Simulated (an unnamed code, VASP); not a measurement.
# Cross-check of H6C4O3 (liquid propylene carbonate at 300 K) between VASP and the unnamed code, part 2 of 2

One calculation is typed for both programs; each brings its own data sets. How far apart do they land? Of the first pair: The cell is taken from a series of runs on this material, whose earlier steps may have relaxed, scaled, displaced or heated it; both programs get it as it stands.

VASP 6.6.1 and the unnamed code.

So far. Step 2 (VASP: single point, PBE with D4, pair 1): The run ends at a pressure of 2.29 GPa, with forces up to 4.0 eV/Å.

### 6. VASP: single point, PBE with D4, pair 2

Level of this step: PBE with D4; plane waves and PAW (C, O, H) (VASP).

The same cell, functional and mesh now go to VASP, with its own data sets.

INCAR reads:

```
SYSTEM = H6C4O3
PREC = Accurate
ENCUT = 600
EDIFF = 1E-06
NELM = 120
ISMEAR = 0
SIGMA = 0.01
LREAL = Auto
ALGO = Normal
GGA = PE
IVDW = 13
NBANDS = 272
LORBIT = 11
LWAVE = .FALSE.
LCHARG = .FALSE.
ISIF = 2
LASPH = .TRUE.
GGA_COMPAT = .FALSE.
EFERMI = MIDGAP
NCORE = 4
```

POSCAR reads:

```
H6C4O3
1.0
   10.8303500000      0.0000000000      0.0000000000
    0.0000000000     10.8303500000      0.0000000000
    0.0000000000      0.0000000000     10.8303500000
C O H
36 27 54
Direct
    0.9106300000      0.5136100000      0.7295900000
    0.9621700000      0.3880000000      0.6968600000
    0.8800200000      0.3101400000      0.6120400000
    0.0461500000      0.3797000000      0.5022100000
    0.8030900000      0.9512200000      0.5142200000
    0.7475600000      0.8649900000      0.6091300000
    0.6949600000      0.9292900000      0.7237500000
    0.5357300000      0.8558400000      0.6064600000
    0.7904200000      0.6135200000      0.3170600000
    0.6905100000      0.5769900000      0.2263200000
    0.5836600000      0.6698200000      0.2146000000
    0.6931600000      0.6672800000      0.0338500000
    0.3024100000      0.7655400000      0.8854300000
    0.2150000000      0.8667900000      0.9245100000
    0.2711500000      0.9961100000      0.9281700000
    0.0886100000      0.0033000000      0.8225600000
    0.0987100000      0.7145000000      0.5281200000
    0.1683500000      0.7896800000      0.4332400000
    0.2200200000      0.7155800000      0.3240200000
    0.0624400000      0.8384200000      0.2556100000
    0.7477100000      0.2164800000      0.2374600000
    0.8096100000      0.1358400000      0.1414800000
    0.7247500000      0.0408800000      0.0800400000
    0.7618600000      0.1977600000      0.9446500000
    0.2402700000      0.1155400000      0.5401800000
    0.3145300000      0.1636500000      0.4319700000
    0.4554000000      0.1640400000      0.4504600000
    0.4064800000      0.0239000000      0.2998800000
    0.4415000000      0.2845900000      0.8007200000
    0.4295900000      0.4173000000      0.7586200000
[... 81 atom lines left out ...]
    0.0665300000      0.5826800000      0.0136000000
    0.9782600000      0.4446700000      0.0099100000
    0.1192500000      0.4529800000      0.9253900000
    0.0964600000      0.4634600000      0.2086400000
    0.1385400000      0.2508100000      0.2130900000
    0.1144400000      0.2446100000      0.0488900000
```

KPOINTS reads:

```
Automatic mesh
0
Gamma
1 1 1
0 0 0
```

The projector-augmented-wave data sets are C, O and H (PBE family, release 64).

Command:

```console
mpirun -np 16 vasp_gam
```

Numbers of over 12 decimals in the logs are rounded to 6 here.

The log of the run:

```text
[... set-up lines as in an earlier step ...]
 entering main loop
       N       E                     dE             d eps       ncg     rms          rms(c)
DAV:   1     0.317811586528E+04    0.31781E+04   -0.20840E+05   544   0.139E+03
DAV:   2    -0.400194207004E+03   -0.35783E+04   -0.33979E+04   688   0.321E+02
DAV:   3    -0.756925406281E+03   -0.35673E+03   -0.35336E+03   664   0.106E+02
DAV:   4    -0.764944415879E+03   -0.80190E+01   -0.79824E+01   688   0.171E+01
[...]
DAV:  16    -0.709218392154E+03    0.12738E-04   -0.12513E-05   672   0.155E-02    0.521E-03
DAV:  17    -0.709218388087E+03    0.40668E-05   -0.87463E-06   680   0.113E-02    0.315E-03
DAV:  18    -0.709218387798E+03    0.28908E-06   -0.41770E-06   632   0.569E-03
   1 F= -.71488205E+03 E0= -.71488205E+03  d E =0.000000E+00
```

OUTCAR, selected parts (step 6):

```text
  FREE ENERGIE OF THE ION-ELECTRON SYSTEM (eV)
  ---------------------------------------------------
  free  energy   TOTEN  =      -714.8820463594 eV

  energy  without entropy=     -714.8820463594  energy(sigma->0) =     -714.88204636
```

The run ends at a pressure of -0.04 GPa, with forces up to 0.47 eV/Å.

### 7. Side by side

Both answers:

```
              quantity  unnamed  VASP  difference
        pressure (GPa)   -0.35  -0.04       -0.32
gap on the k mesh (eV)   5.869  5.878      -0.009
```

Forces on 8 of the 117 atoms, those with the largest forces and the largest differences (eV/Å; atoms numbered as in POSCAR):

```
atom        unnamed x, y, z           VASP x, y, z
 O38  -0.008, -0.001, 0.005   0.277, 0.076, -0.355
 O44  -0.001, -0.005, 0.013   0.126, 0.100, -0.424
 O47  -0.001, -0.005, 0.003  -0.367, 0.167, -0.241
 O50    0.002, 0.000, 0.004  -0.305, 0.203, -0.286
 O53  -0.002, -0.001, 0.000  -0.019, 0.258, -0.388
 O56    0.003, 0.002, 0.000  0.055, -0.326, -0.333
 O59   -0.004, 0.000, 0.026   0.066, 0.010, -0.445
 O62   -0.018, 0.003, 0.002   0.449, 0.069, -0.037
```

The forces differ by 92 meV/Å r.m.s., where the r.m.s. force is 0.005 eV/Å in the unnamed code and 0.091 eV/Å in VASP: the atoms lie near their places of rest in the unnamed code, so a percentage would say little (all taken over all components). A gap on the mesh is an upper bound, since the band edges may lie between its points.

### 8. The unnamed code: relaxation, PBE with D4

This run makes the geometry at which the two programs are then compared.

The structure compared here is the end of the unnamed-code relaxation.

input.yaml reads:

```yaml
crystal:
  lattice:
    - [10.83035, 0.0, 0.0]
    - [0.0, 10.83035, 0.0]
    - [0.0, 0.0, 10.83035]
  atoms:
    - { symbol: C, position: [0.90804, 0.52597, 0.71766] }
    - { symbol: C, position: [0.95888, 0.3969, 0.69906] }
    - { symbol: C, position: [0.87672, 0.3138, 0.62648] }
    - { symbol: O, position: [0.90672, 0.34418, 0.50218] }
    - { symbol: C, position: [0.02608, 0.38839, 0.50591] }
    - { symbol: O, position: [0.08332, 0.40018, 0.41079] }
    - { symbol: O, position: [0.06768, 0.40366, 0.62301] }
    - { symbol: H, position: [0.8242, 0.52433, 0.76994] }
    - { symbol: H, position: [0.88559, 0.56971, 0.62965] }
    - { symbol: H, position: [0.974, 0.5878, 0.76243] }
    - { symbol: H, position: [0.97929, 0.35746, 0.79316] }
    - { symbol: H, position: [0.89079, 0.22056, 0.6463] }
    - { symbol: H, position: [0.77341, 0.3243, 0.62684] }
    - { symbol: C, position: [0.81203, 0.95198, 0.54314] }
    - { symbol: C, position: [0.76428, 0.86023, 0.63346] }
    - { symbol: C, position: [0.68181, 0.91786, 0.7241] }
    - { symbol: O, position: [0.56631, 0.91598, 0.66227] }
    - { symbol: C, position: [0.57829, 0.82611, 0.56792] }
    - { symbol: O, position: [0.49756, 0.79784, 0.49746] }
    - { symbol: O, position: [0.69223, 0.77773, 0.56995] }
    - { symbol: H, position: [0.86637, 0.02507, 0.58728] }
    - { symbol: H, position: [0.7356, 0.00223, 0.49778] }
    - { symbol: H, position: [0.85636, 0.91095, 0.46853] }
    - { symbol: H, position: [0.84213, 0.81652, 0.68751] }
    - { symbol: H, position: [0.67408, 0.86843, 0.80902] }
    - { symbol: H, position: [0.71496, 0.0117, 0.7409] }
    - { symbol: C, position: [0.79348, 0.5796, 0.32703] }
    - { symbol: C, position: [0.69572, 0.58387, 0.22857] }
    - { symbol: C, position: [0.62023, 0.70088, 0.21675] }
    - { symbol: O, position: [0.59973, 0.70977, 0.08465] }
[... 81 atom lines left out ...]
    - { symbol: H, position: [0.10045, 0.62364, 0.03404] }
    - { symbol: H, position: [0.01178, 0.50411, 0.95639] }
    - { symbol: H, position: [0.17187, 0.5249, 0.9232] }
    - { symbol: H, position: [0.0827, 0.46034, 0.18629] }
    - { symbol: H, position: [0.14219, 0.2526, 0.14968] }
    - { symbol: H, position: [0.09683, 0.28378, 0.99648] }
kpoints:
  mp_grid: { grid: [1, 1, 1] }
hamiltonian:
  xc: pbe
  dispersion: d4
scf:
  occupations: { method: fixed }
output:
  forces: true
relax:
  f_tol: 0.03
  max_steps: 200
```

Command:

```console
dft run input.yaml --threads 4 --pin off --max-ram 8192MiB --backend cpu --events-out ev --progress --plain --runs-dir out
```

The log of the run:

```text
[...]
Crystal: 117 atoms, lattice volume = 1270.362 Å³
Basis set: ecut = 420 eV, 24837 PW (Γ), exchange–correlation on 150×150×150 points (8 copies of the dense FFT grid, shifted against one another)
Bands: 297, of which v1, the nominal top of the filled ones, is band 180 counted from 1 (179 counted from 0)
Symmetry: 1 space group operations
[...]
k-points: 1
[...]
- { symbol: C, position: [0.072658, 0.481678, 1.010874] }
    - { symbol: C, position: [0.140458, 0.433318, 0.122736] }
    - { symbol: C, position: [0.162132, 0.292788, 0.124051] }
    - { symbol: O, position: [0.293833, 0.279051, 0.105025] }
    - { symbol: C, position: [0.349163, 0.391048, 0.110138] }
    - { symbol: O, position: [0.459448, 0.406444, 0.100828] }
    - { symbol: O, position: [0.266205, 0.482875, 0.125171] }
[...]
- { symbol: H, position: [0.119255, 0.452976, 0.925389] }
    - { symbol: H, position: [0.096463, 0.463460, 0.208643] }
    - { symbol: H, position: [0.138543, 0.250807, 0.213093] }
    - { symbol: H, position: [0.114444, 0.244610, 1.048888] }
```

Wall time 4.1 min (4 threads of Arm Neoverse V2, shared host); peak memory 1.3 GiB.

### 9. VASP: single point, PBE with D4, pair 3

The same cell, functional and mesh now go to VASP, with its own data sets.

Edit INCAR of step 6 so:

```diff
@@ -2,3 +2,3 @@
 PREC = Accurate
-ENCUT = 600
+ENCUT = 520
 EDIFF = 1E-06
```

POSCAR is that of step 6.

KPOINTS is that of step 6.

Command:

```console
mpirun -np 16 vasp_gam
```

The log of the run:

```text
[... set-up lines as in an earlier step ...]
 entering main loop
       N       E                     dE             d eps       ncg     rms          rms(c)
DAV:   1     0.289710326288E+04    0.28971E+04   -0.19473E+05   560   0.124E+03
DAV:   2    -0.436976646741E+03   -0.33341E+04   -0.31650E+04   688   0.306E+02
DAV:   3    -0.758013295306E+03   -0.32104E+03   -0.31802E+03   680   0.989E+01
DAV:   4    -0.764803761572E+03   -0.67905E+01   -0.67653E+01   680   0.158E+01
[...]
DAV:  16    -0.709002984266E+03    0.12751E-04   -0.12250E-05   680   0.154E-02    0.516E-03
DAV:  17    -0.709002980222E+03    0.40446E-05   -0.87550E-06   680   0.114E-02    0.316E-03
DAV:  18    -0.709002979938E+03    0.28327E-06   -0.41618E-06   632   0.563E-03
   1 F= -.71466664E+03 E0= -.71466664E+03  d E =0.000000E+00
```

Parts of OUTCAR (step 9):

```text
  FREE ENERGIE OF THE ION-ELECTRON SYSTEM (eV)
  ---------------------------------------------------
  free  energy   TOTEN  =      -714.6666385000 eV

  energy  without entropy=     -714.6666385000  energy(sigma->0) =     -714.66663850
```

The run ends at a pressure of 0.08 GPa, with forces up to 0.49 eV/Å.

### 10. Differences

What differs besides the data sets and the points named for the pairs above, as far as they apply: the cutoff is 420 eV in the unnamed code and 520 eV in VASP (PREC = Accurate, projectors in real space). Total energies have different zeros and are not compared.

Compared:

```
              quantity  unnamed  VASP  difference
gap on the k mesh (eV)   5.869  5.877      -0.008
```

Forces on 7 of the 117 atoms, those with the largest forces and the largest differences (eV/Å; atoms numbered as in POSCAR):

```csv
atom,"unnamed code x, y, z","VASP x, y, z"
O38,"-0.007, 0.000, 0.004","0.289, 0.080, -0.366"
O41,"0.018, 0.002, 0.004","-0.441, -0.099, -0.139"
O47,"0.002, -0.007, 0.005","-0.380, 0.175, -0.252"
O50,"0.002, -0.001, 0.004","-0.315, 0.208, -0.292"
O53,"-0.002, -0.004, 0.005","-0.018, 0.270, -0.401"
O56,"0.003, 0.001, -0.001","0.053, -0.337, -0.347"
O62,"-0.014, 0.003, 0.001","0.467, 0.069, -0.038"
```

The forces differ by 96 meV/Å r.m.s., where the r.m.s. force is 0.004 eV/Å in the unnamed code and 0.094 eV/Å in VASP: the atoms lie near their places of rest in the unnamed code, so a percentage would say little (all taken over all components). A gap on the mesh is an upper bound, since the band edges may lie between its points.

### 11. Outcome

```json
{"r.m.s. force difference (single point, PBE with D4, pair 1)": "9.5 % of the r.m.s. force", "r.m.s. force difference (single point, PBE with D4, pair 2)": "92 meV/Å", "r.m.s. force difference (single point, PBE with D4, pair 3)": "96 meV/Å"}
```

In words: The r.m.s. force difference is 96 meV/Å (single point, PBE with D4, pair 3), beyond the 12 meV/Å picked in this series as the mark of a large difference. What causes the difference of the single point, PBE with D4, pair 1 pair stays open here. What causes the difference of the single point, PBE with D4, pair 2 pair stays open here. What causes the difference of the single point, PBE with D4, pair 3 pair stays open here. Pairs 2 and 3 hold one cell, so they aren't independent. 1 further pair of this series is not shown here. How closely two codes agree says nothing of how well the functional describes the real material.

[Lines on the potential files, build, host, timing and source positions are cut from VASP's logs without a mark.]

[Logs are printed without paths, hosts, clocks, repeated set-up lines and the standing remarks that a program may print on its own settings, such as how far it seeks lower states.]

[Hosts, paths, dates, database ids (printed as entryN), source tags and the programs' standing remarks are cut or masked in the printed files.]

[VASP runs that did not converge can be left out without a line of their own.]
